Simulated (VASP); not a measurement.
# Driving VASP from ASE on LaAgSb2

Do ASE scripts that read LaAgSb2 from different structure formats give one answer, and do several routes find one equilibrium volume? All runs use LDA. Left out of this account: 1 further run (self-consistent run: a reference on another mesh). The start is a computed cell from the Materials Project.

Program: VASP 6.6.1. Level of theory: LDA; plane waves and PAW (La, Ag, Sb). Results are calculated unless marked as measured.

## 1. Set-up

The structure is tetragonal, space group P4/nmm (No. 129). The conventional cell has a = 4.403 Å, b = 4.403 Å, c = 11.067 Å, α = 90.00°, β = 90.00°, γ = 90.00°. Nearest to La lie 8 Sb at 3.29 to 3.42 Å and 4 Ag at 3.65 Å. Nearest to Ag lie 4 Sb at 2.87 Å and 4 Ag at 3.11 Å and 4 La at 3.65 Å. Nearest to Sb lie 4 Ag at 2.87 Å and 4 La at 3.29 Å. Nearest to Sb lie 4 Sb at 3.11 Å and 4 La at 3.42 Å. Farther neighbours are not listed.

Structure file:

```cif
data_structure
_symmetry_space_group_name_H-M 'P4/nmm:1'
_symmetry_Int_Tables_number 129
_cell_length_a 4.4035
_cell_length_b 4.4035
_cell_length_c 11.0668
_cell_angle_alpha 90.000
_cell_angle_beta 90.000
_cell_angle_gamma 90.000
_cell_volume 214.59
loop_
_atom_site_label
_atom_site_type_symbol
_atom_site_symmetry_multiplicity
_atom_site_Wyckoff_symbol
_atom_site_fract_x
_atom_site_fract_y
_atom_site_fract_z
_atom_site_occupancy
La1 La 2 c 0.00000 0.50000 0.26299 1
Ag1 Ag 2 a 0.00000 0.00000 0.00000 1
Sb1 Sb 2 c 0.00000 0.50000 0.83331 1
Sb2 Sb 2 b 0.00000 0.00000 0.50000 1
```

## 2. Total energy, forces and stress (LDA, through ASE)

A single point through ASE, with the structure read from an extended xyz file.

run.py

```python
import numpy as np
from ase.calculators.vasp import Vasp
from ase.io import read
from ase.dft.bandgap import bandgap

atoms = read('LaAgSb2.xyz')

calc = Vasp(
    xc='lda',
    pp='LDA',
    prec='Accurate',
    encut=400,
    ediff=1e-06,
    nelm=100,
    ismear=-1,
    sigma=0.05,
    lreal=False,
    algo='Normal',
    nbands=40,
    lasph=True,
    lorbit=11,
    lwave=False,
    lcharg=False,
    kpar=8,
    isif=2,
    pp_version='64',
    setups={'La': '', 'Ag': '', 'Sb': ''},
    kpts=(7, 7, 3),
    gamma=True,
    txt='vasp.out',
)
atoms.calc = calc

print("energy (eV):", round(atoms.get_potential_energy(), 6))
print("Fermi level (eV):", round(calc.get_fermi_level(), 4))
print("forces (eV/A):")
print(np.round(atoms.get_forces(), 4))
print("stress (GPa, Voigt, tension positive):", np.round(atoms.get_stress() * 160.21766, 3))
gap, p1, p2 = bandgap(calc, direct=False)
print("gap on the mesh (eV):", round(gap, 4))
```

LaAgSb2.xyz

```xyz
8
Lattice="4.4034617500 0.0000000000 0.0000000000 0.0000000000 4.4034617500 0.0000000000 0.0000000000 0.0000000000 11.0668197600" Properties=species:S:1:pos:R:3 pbc="T T T"
La     0.0000000000      2.2017308750      2.9104961291
La     2.2017308750      0.0000000000      8.1563236309
Ag     0.0000000000      0.0000000000      0.0000000000
Ag     2.2017308750      2.2017308750      0.0000000000
Sb     0.0000000000      2.2017308750      9.2221176919
Sb     2.2017308750      0.0000000000      1.8447020681
Sb     0.0000000000      0.0000000000      5.5334098800
Sb     2.2017308750      2.2017308750      5.5334098800
```

PAW data sets: La, Ag and Sb (LDA family, release 64).

Run with:

```
> export ASE_VASP_COMMAND="mpirun -np 8 vasp_std"
> python run.py
```

The log of the run:

```text
energy (eV): -43.975855
Fermi level (eV): 7.6947
forces (eV/A):
[[-0.      0.     -0.1151]
 [ 0.      0.      0.1151]
 [ 0.      0.      0.    ]
 [ 0.     -0.      0.    ]
 [ 0.      0.      0.1624]
 [ 0.     -0.     -0.1624]
 [ 0.     -0.      0.    ]
 [ 0.      0.      0.    ]]
stress (GPa, Voigt, tension positive): [ 4.511  4.511  5.298 -0.     0.    -0.   ]
gap on the mesh (eV): 0.0
```

It took 21 s on 8 MPI ranks of Intel Xeon 6975P-C (Granite Rapids), shared host; peak memory 2.3 GiB.

Lines that name or quote the potential files are left out of all logs, and their timing lines are given in words.

The INCAR that ASE wrote:

```
ENCUT = 400.000000
SIGMA = 0.050000
EDIFF = 1.00e-06
ALGO = Normal
PREC = Accurate
ISIF = 2
ISMEAR = -1
KPAR = 8
LORBIT = 11
NBANDS = 40
NELM = 100
LASPH = .TRUE.
LCHARG = .FALSE.
LWAVE = .FALSE.
LREAL = .FALSE.
```

The KPOINTS that ASE wrote:

```
KPOINTS created by Atomic Simulation Environment
0
Gamma
7 7 3
0 0 0
```

VASP's own log, vasp.out:

```text
[banner, memory and clock lines left out]
running    8 mpi-ranks, on    1 nodes
 distrk:  each k-point on    1 cores,    8 groups
 distr:  one band on    1 cores,    1 groups

 POSCAR found type information on POSCAR LaAgSb
 POSCAR found :  3 types and       8 ions
|                                                                             |
|           W    W    AA    RRRRR   N    N  II  N    N   GGGG   !!!           |
|           W    W   A  A   R    R  NN   N  II  NN   N  G    G  !!!           |
|           W    W  A    A  R    R  N N  N  II  N N  N  G       !!!           |
|           W WW W  AAAAAA  RRRRR   N  N N  II  N  N N  G  GGG   !            |
|           WW  WW  A    A  R   R   N   NN  II  N   NN  G    G                |
|           W    W  A    A  R    R  N    N  II  N    N   GGGG   !!!           |
|                                                                             |
|     For optimal performance we recommend to set                             |
|       NCORE = 2 up to number-of-cores-per-socket                            |
|     NCORE specifies how many cores store one orbital (NPAR=cpu/NCORE).      |
|     This setting can greatly improve the performance of VASP for DFT.       |
|     The default, NCORE=1 might be grossly inefficient on modern             |
|     multi-core architectures or massively parallel machines. Do your        |
|     Unfortunately you need to use the default for GW and RPA                |
|     calculations (for HF NCORE is supported but not extensively tested      |
|     yet).                                                                   |
|                                                                             |

 LDA part: xc-table for (Slater(with rela. corr.)+CA(PZ))
 , standard interpolation
 POSCAR, INCAR and KPOINTS ok, starting setup
 FFT: planning ... GRIDC
 FFT: planning ... GRID_SOFT
 FFT: planning ... GRID
 WAVECAR not read
 entering main loop
       N       E                     dE             d eps       ncg     rms          rms(c)
DAV:   1     0.548065110977E+03    0.54807E+03   -0.19804E+04  1600   0.155E+03
DAV:   2     0.824356138087E+02   -0.46563E+03   -0.42997E+03  1944   0.324E+02
DAV:   3    -0.233027083613E+02   -0.10574E+03   -0.10053E+03  2296   0.160E+02
DAV:   4    -0.439303626053E+02   -0.20628E+02   -0.19205E+02  3024   0.648E+01
DAV:   5    -0.457307393974E+02   -0.18004E+01   -0.17731E+01  2808   0.204E+01    0.104E+01
DAV:   6    -0.440442582667E+02    0.16865E+01   -0.23963E+01  2792   0.349E+01    0.889E+00
DAV:   7    -0.440505095148E+02   -0.62512E-02   -0.33641E+00  2584   0.128E+01    0.491E+00
DAV:   8    -0.440007667629E+02    0.49743E-01   -0.74261E-01  2744   0.516E+00    0.162E+00
DAV:   9    -0.439867501251E+02    0.14017E-01   -0.88699E-02  2600   0.223E+00    0.248E-01
DAV:  10    -0.439862591524E+02    0.49097E-03   -0.15007E-02  2912   0.744E-01    0.132E-01
DAV:  11    -0.439863210802E+02   -0.61928E-04   -0.10115E-03  2568   0.178E-01    0.432E-02
DAV:  12    -0.439863259138E+02   -0.48336E-05   -0.22336E-04  2840   0.100E-01    0.161E-02
DAV:  13    -0.439863275932E+02   -0.16794E-05   -0.22633E-05  2432   0.260E-02    0.571E-03
DAV:  14    -0.439863276020E+02   -0.87939E-08   -0.26282E-06  1576   0.121E-02
   1 F= -.43986328E+02 E0= -.43975855E+02  d E =-.209455E-01
```

Parts of OUTCAR (step 2):

```text
ion  position               nearest neighbor table
   1  0.000  0.500  0.263-   6 3.29   6 3.29   6 3.29   6 3.29   7 3.42   8 3.42   8 3.42   7 3.42

  LATTYP: Found a simple tetragonal cell.
 ALAT       =     4.4034617500
 C/A-ratio  =     2.5132090133

 Subroutine GETGRP returns: Found 16 space group operations
 (whereof  8 operations were pure point group operations)

The static configuration has the point symmetry D_2d.
 The point group associated with its full space group is D_4h.

 Found     20 irreducible k-points:

   k-points           NKPTS =     20   k-points in BZ     NKDIM =     20   number of bands    NBANDS=     40

   dimension x,y,z NGX =    30 NGY =   30 NGZ =   72
   dimension x,y,z NGXF=    60 NGYF=   60 NGZF=  144

   ENCUT  =  400.0 eV  29.40 Ry    5.42 a.u.   7.18  7.18 18.05*2*pi/ulx,y,z

   NELECT =      64.0000    total number of electrons

 k-points in reciprocal lattice and weights: KPOINTS created by Atomic Simulation Env
   0.00000000  0.00000000  0.00000000       0.007
   0.14285714  0.00000000  0.00000000       0.027
   0.28571429  0.00000000  0.00000000       0.027
   0.42857143  0.00000000  0.00000000       0.027
   0.14285714  0.14285714  0.00000000       0.027
   0.28571429  0.14285714  0.00000000       0.054
   0.42857143  0.14285714  0.00000000       0.054
   0.28571429  0.28571429  0.00000000       0.027
   0.42857143  0.28571429  0.00000000       0.054
[...]
0.42857143  0.28571429  0.33333333       0.109
   0.42857143  0.42857143  0.33333333       0.054

 average (electrostatic) potential at core
       1 -96.2818       2 -96.2818       3 -71.6357       4 -71.6357       5 -85.0969
       6 -85.0969       7 -85.4025       8 -85.4025

 E-fermi :   7.6947

 k-point     1 :       0.0000    0.0000    0.0000
  band No.  band energies     occupation
    ...
     26       4.9174      2.00000
     27       6.5668      2.00000
     28       6.5668      2.00000
     29       6.7623      2.00000
     30       6.9930      2.00000
     31       8.1115      0.00048
     32       8.1115      0.00048
     33       8.1276      0.00035
     34       9.0872      0.00000
     35       9.3500      0.00000
    ...

 k-point     2 :       0.1429    0.0000    0.0000
  band No.  band energies     occupation
    ...
     27       6.0391      2.00000
     28       6.5870      2.00000
     29       6.6316      2.00000
     30       7.2493      1.99973
     31       7.5637      1.86437
     32       7.8199      0.15117
     33       8.5651      0.00000
     34       9.0682      0.00000
     35       9.3976      0.00000
     36       9.4477      0.00000
    ...

 k-point     3 :       0.2857    0.0000    0.0000
  band No.  band energies     occupation
    ...
     28       6.1412      2.00000
     29       6.6965      2.00000
     30       7.0087      2.00000
     31       7.2603      1.99966
     32       7.5487      1.89781
     33       8.7910      0.00000
     34       8.8719      0.00000
     35       8.9951      0.00000
     36       9.2245      0.00000
     37       9.2679      0.00000
    ...

  Total       -6.0422065     -6.0422065     -7.0959449      0.0000000      0.0000000     -0.0000000
  in kB      -45.1122879    -45.1122879    -52.9797033      0.0000000      0.0000000     -0.0000000
  external PRESSURE =     -47.7347597 kB  Pullay stress =       0.0000000 kB

  energy-cutoff  :      400.00
  volume of cell :      214.59
      direct lattice vectors                 reciprocal lattice vectors
     4.403461750  0.000000000  0.000000000     0.227094058  0.000000000  0.000000000
     0.000000000  4.403461750  0.000000000     0.000000000  0.227094058  0.000000000
     0.000000000  0.000000000 11.066819760     0.000000000  0.000000000  0.090360196

 POSITION                                       TOTAL-FORCE (eV/Angst)
 -----------------------------------------------------------------------------------
      0.00000      2.20173      2.91050        -0.000000      0.000000     -0.115126
      2.20173      0.00000      8.15632         0.000000      0.000000      0.115126
      0.00000      0.00000      0.00000         0.000000      0.000000      0.000000
      2.20173      2.20173      0.00000         0.000000     -0.000000      0.000000
      0.00000      2.20173      9.22212         0.000000      0.000000      0.162399
      2.20173      0.00000      1.84470         0.000000     -0.000000     -0.162399
      0.00000      0.00000      5.53341         0.000000     -0.000000      0.000000
      2.20173      2.20173      5.53341         0.000000      0.000000      0.000000
 -----------------------------------------------------------------------------------
    total drift:                                0.000000      0.000000      0.000000

  FREE ENERGIE OF THE ION-ELECTRON SYSTEM (eV)
  ---------------------------------------------------
  free  energy   TOTEN  =       -43.9863276020 eV

  energy  without entropy=      -43.9653821429  energy(sigma->0) =      -43.97585487

 total charge
# of ion       s       p       d       f       tot
--------------------------------------------------
    1        2.022   5.627   0.714   0.150   8.513
    2        2.022   5.627   0.714   0.150   8.513
    3        0.398   0.327   9.143   0.000   9.868
    4        0.398   0.327   9.143   0.000   9.868
    5        1.133   1.338   0.029   0.000   2.500
    6        1.133   1.338   0.029   0.000   2.500
    7        1.184   1.230   0.032   0.000   2.446
    8        1.184   1.230   0.032   0.000   2.446
--------------------------------------------------
tot          9.474  17.045  19.835   0.300  46.654

[... 3 further parts left out ...]
```

The k-mesh is coarse for a metal. At this level the cell is under a tension of 4.8 GPa, so at these settings it is away from equilibrium.

Numbers from this step:

| Property | Result |
| --- | --- |
| SCF cycles | 14 |
| electrons | 64 |
| bands | 40 |
| irreducible k-points | 20 |
| symmetry operations | 16 |
| free energy (TOTEN) | -43.99 eV |
| energy at zero smearing | -43.98 eV |
| Fermi energy | 7.695 eV |
| pressure | -4.773 GPa |
| metallic | yes |

Force by atom:

```csv
atom,x (eV/Å),y (eV/Å),z (eV/Å),size
La1,0.000,0.000,-0.115,0.115
La2,0.000,0.000,0.115,0.115
Ag3,0.000,0.000,0.000,0.000
Ag4,0.000,0.000,0.000,0.000
Sb5,0.000,0.000,0.162,0.162
Sb6,0.000,0.000,-0.162,0.162
Sb7,0.000,0.000,0.000,0.000
Sb8,0.000,0.000,0.000,0.000
```

The pressure is -4.77 GPa and the largest force 0.162 eV/Å, so the cell is not at a minimum at these settings.

(Continued in part 2 of 4.)

[Lines on the potential files, build, host, timing and source positions are cut from VASP's logs without a mark.]

[Logs are printed without paths, hosts, clocks, repeated set-up lines and the standing remarks that a program may print on its own settings, such as how far it seeks lower states.]

[Hosts, paths, dates, database ids (printed as entryN), source tags and the programs' standing remarks are cut or masked in the printed files.]

[A measured line is paired with the nearest computed mode of its activity, which favours agreement.]

[In band tables of VASP the shares of atoms and orbitals are scaled to a sum of 1 inside the atoms' spheres.]
